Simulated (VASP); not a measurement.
Method: PBE GGA, VASP's PBE PAW potentials (set 64) (plane waves; VASP 6.6.1).

Input for VASP

POSCAR:
```
CdGeAs2
1
   -3.4090411399     3.4090411399     2.6227192554
    3.4090411399    -3.4090411399     2.6227192554
    3.4090411399     3.4090411399    -2.6227192554
Cd Ge As
2 2 4
Direct
  0.0000000000   0.0000000000   0.0000000000
  0.7500000000   0.2500000000   0.5000000000
  0.5000000000   0.5000000000   0.0000000000
  0.2500000000   0.7500000000   0.5000000000
  0.8750000000   0.8647893913   0.4897893913
  0.1352106087   0.6250000000   0.0102106087
  0.3750000000   0.3852106087   0.5102106087
  0.6147893913   0.1250000000   0.9897893913
```

KPOINTS:
```
Automatic mesh
0
Gamma
7 7 7
0 0 0
```

**INCAR**
```
SYSTEM = CdGeAs2
PREC = Accurate
ENCUT = 500
EDIFF = 1E-6
NELM = 100
ALGO = Normal
LREAL = .FALSE.
LASPH = .TRUE.
ISMEAR = 1
SIGMA = 0.1
GGA = PE
LMAXMIX = 4
LWAVE = .FALSE.
LCHARG = .FALSE.
IBRION = 2
ISIF = 3
NSW = 40
EDIFFG = -0.02
PSTRESS = 450
```

POTCAR, in this order: Cd Ge_d As (PBE.64 set). Program: vasp_std.

Output of the run:

### OUTCAR
```
 ion  position               nearest neighbor table
   1  0.000  0.000  0.000-   7 2.55   8 2.55   5 2.55   6 2.55   3 2.62   3 2.62   6 3.07   5 3.07
                             8 3.07   7 3.07   2 3.65   2 3.65   2 3.65   2 3.65
   2  0.750  0.250  0.500-   6 2.55   5 2.55   8 2.55   7 2.55   4 2.62   4 2.62   8 3.07   7 3.07
                             5 3.07   6 3.07   1 3.65   1 3.65   1 3.65   1 3.65
   3  0.500  0.500  0.000-   5 2.45   6 2.45   7 2.45   8 2.45   1 2.62   1 2.62
   4  0.250  0.750  0.500-   5 2.45   6 2.45   7 2.45   8 2.45   2 2.62   2 2.62
   5  0.875  0.865  0.490-   3 2.45   4 2.45   1 2.55   2 2.55   7 2.63   7 2.63   2 3.07   1 3.07
  LATTYP: Found a body centered tetragonal cell.
 ALAT       =     6.8180822798
 C/A-ratio  =     0.7693422132
 Subroutine PRICEL returns:
 Original cell was already a primitive cell.
 Subroutine GETGRP returns: Found  8 space group operations
The static configuration has the point symmetry S_4 .
 The point group associated with its full space group is D_2d.
The dynamic configuration has the point symmetry S_4 .
 Subroutine INISYM returns: Found  8 space group operations
 Subroutine IBZKPT returns following result:
 Found     40 irreducible k-points:

 Following reciprocal coordinates:
            Coordinates               Weight
  0.000000  0.000000  0.000000      1.000000
  0.142857 -0.000000  0.000000      8.000000
  0.285714 -0.000000  0.000000      8.000000
  0.428571 -0.000000  0.000000      8.000000
  0.142857  0.142857  0.000000      8.000000
  0.285714  0.142857  0.000000     16.000000
  0.428571  0.142857  0.000000     16.000000
 -0.428571  0.142857 -0.000000     16.000000
 -0.285714  0.142857 -0.000000     16.000000
 -0.142857  0.142857  0.000000      4.000000
  0.285714  0.285714  0.000000      8.000000
  0.428571  0.285714 -0.000000     16.000000
 -0.428571  0.285714 -0.000000     16.000000
 -0.285714  0.285714  0.000000      4.000000
  0.428571  0.428571  0.000000      8.000000
 -0.428571  0.428571  0.000000      4.000000
  0.142857  0.142857  0.142857      8.000000
...
```

OSZICAR:
```
       N       E                     dE             d eps       ncg     rms          rms(c)
DAV:   1     0.758850478420E+03    0.75885E+03   -0.33323E+04  4405   0.333E+03
DAV:   2     0.977839802682E+02   -0.66107E+03   -0.64353E+03  3448   0.906E+02
DAV:   3    -0.177464274226E+02   -0.11553E+03   -0.11323E+03  3884   0.203E+02
DAV:   4    -0.240529477496E+02   -0.63065E+01   -0.62244E+01  4090   0.513E+01
DAV:   5    -0.241901119325E+02   -0.13716E+00   -0.13673E+00  4005   0.823E+00    0.155E+01
DAV:   6    -0.232587924253E+02    0.93132E+00   -0.25595E+00  4054   0.171E+01    0.126E+01
DAV:   7    -0.232187466057E+02    0.40046E-01   -0.95647E-01  3853   0.475E+00    0.538E+00
DAV:   8    -0.232111012820E+02    0.76453E-02   -0.18514E-01  4020   0.413E+00    0.829E-01
DAV:   9    -0.232073103959E+02    0.37909E-02   -0.28565E-02  4015   0.202E+00    0.148E-01
DAV:  10    -0.232072199206E+02    0.90475E-04   -0.20264E-03  4200   0.282E-01    0.727E-02
DAV:  11    -0.232070942113E+02    0.12571E-03   -0.74351E-04  3976   0.260E-01    0.244E-02
DAV:  12    -0.232071079690E+02   -0.13758E-04   -0.17933E-04  3659   0.897E-02    0.217E-02
DAV:  13    -0.232071098947E+02   -0.19257E-05   -0.95314E-06  3632   0.330E-02    0.878E-03
DAV:  14    -0.232071087638E+02    0.11309E-05   -0.52158E-06  3152   0.266E-02    0.415E-03
DAV:  15    -0.232071088473E+02   -0.83506E-07   -0.53026E-07  2053   0.426E-03
   1 F= 0.11036396E+02 E0= 0.11036670E+02  d E =0.110364E+02
```

OUTCAR:
```
------------------------ aborting loop because EDIFF is reached ----------------------------------------
  FORCE on cell =-STRESS in cart. coord.  units (eV):
  Direction    XX          YY          ZZ          XY          YZ          ZX
  --------------------------------------------------------------------------------------
  Total       34.1468748     34.1468748     34.2091507      0.0000000     -0.0000000      0.0000000
  in kB      448.7301639    448.7301639    449.5485421      0.0000000     -0.0000000      0.0000000
  external PRESSURE =      -0.9970434 kB  Pullay stress =     450.0000000 kB
  volume of cell :      121.92
      direct lattice vectors                 reciprocal lattice vectors
    -3.409041140  3.409041140  2.622719255     0.000000000  0.146668808  0.190641831
     3.409041140 -3.409041140  2.622719255     0.146668808  0.000000000  0.190641831
     3.409041140  3.409041140 -2.622719255     0.146668808  0.146668808  0.000000000
 POSITION                                       TOTAL-FORCE (eV/Angst)
 -----------------------------------------------------------------------------------
      0.00000      0.00000      0.00000        -0.000000     -0.000000      0.000000
     -0.00000      3.40904      1.31136         0.000000     -0.000000      0.000000
      0.00000      0.00000      2.62272        -0.000000     -0.000000     -0.000000
      3.40904     -0.00000      1.31136        -0.000000     -0.000000     -0.000000
      1.63490      1.70452      3.27840        -0.019489     -0.000000      0.000000
      1.70452     -1.63490      1.96704        -0.000000      0.019489     -0.000000
      1.77414      1.70452      0.65568         0.019489     -0.000000     -0.000000
      1.70452      5.04394     -0.65568        -0.000000     -0.019489      0.000000
 -----------------------------------------------------------------------------------
    total drift:                                0.000006      0.000006      0.000005
  FREE ENERGIE OF THE ION-ELECTRON SYSTEM (eV)
  ---------------------------------------------------
  free  energy   TOTEN  =       -23.2071088473 eV

  energy  without entropy=      -23.2062866241  energy(sigma->0) =      -23.20683477
  enthalpy is  TOTEN    =        11.0363962661 eV   P V=       34.2435051134

 reached required accuracy - stopping structural energy minimisation
```
(Selected blocks of OUTCAR.)

**OUTCAR**
```
 val. band max:        8.5077636097   @ k =  -0.2857   0.4286   0.2857

 cond. band min:       8.5143903000   @ k =  -0.4286  -0.4286   0.4286


 Fermi energy:         8.5102601139

 k-point     1 :       0.0000    0.0000    0.0000
  band No.  band energies     occupation
      1     -16.7687      2.00000
      2     -16.7489      2.00000
      3     -16.7467      2.00000
      4     -16.7426      2.00000
      5     -16.7233      2.00000
      6     -16.7233      2.00000
      7     -16.7192      2.00000
      8     -16.7187      2.00000
      9     -16.7187      2.00000
     10     -16.7004      2.00000
     11      -7.7714      2.00000
     12      -4.9250      2.00000
     13      -2.5954      2.00000
     14      -2.5954      2.00000
     15      -2.5661      2.00000
     16      -2.0195      2.00000
     17      -1.5098      2.00000
     18      -1.5098      2.00000
     19      -1.4798      2.00000
     20      -1.4157      2.00000
     21      -1.0503      2.00000
     22      -0.2734      2.00000
     23      -0.2734      2.00000
     24      -0.2364      2.00000
     25       0.5538      2.00000
     26       0.8794      2.00000
     27       0.8794      2.00000
     28       2.1947      2.00000
     29       2.1947      2.00000
     30       2.6703      2.00000
     31       3.4539      2.00000
     32       3.4780      2.00000
     33       4.6085      2.00000
     34       4.8753      2.00000
     35       4.8753      2.00000
     36       6.3083      2.00000
     37      11.3099      0.00000
     38      12.2700      0.00000
     39      12.7866      0.00000
     40      12.8804      0.00000
     41      13.1274      0.00000
     42      13.7736      0.00000
     43      13.7737      0.00000

 k-point     2 :       0.1429   -0.0000    0.0000
  band No.  band energies     occupation
      1     -16.7676      2.00000
      2     -16.7479      2.00000
      3     -16.7458      2.00000
      4     -16.7435      2.00000
      5     -16.7231      2.00000
...
```

The compound is CdGeAs2, started from the chalcopyrite structure and relaxed first under an external pressure of 45 GPa. The cell keeps chalcopyrite's symmetry but has collapsed to c/a = 0.77, with Cd–Ge contacts of 2.62 Å, so it is no longer a tetrahedral chalcopyrite. It is a hypothetical, symmetry-held structure, not shown to be the stable phase at this pressure.
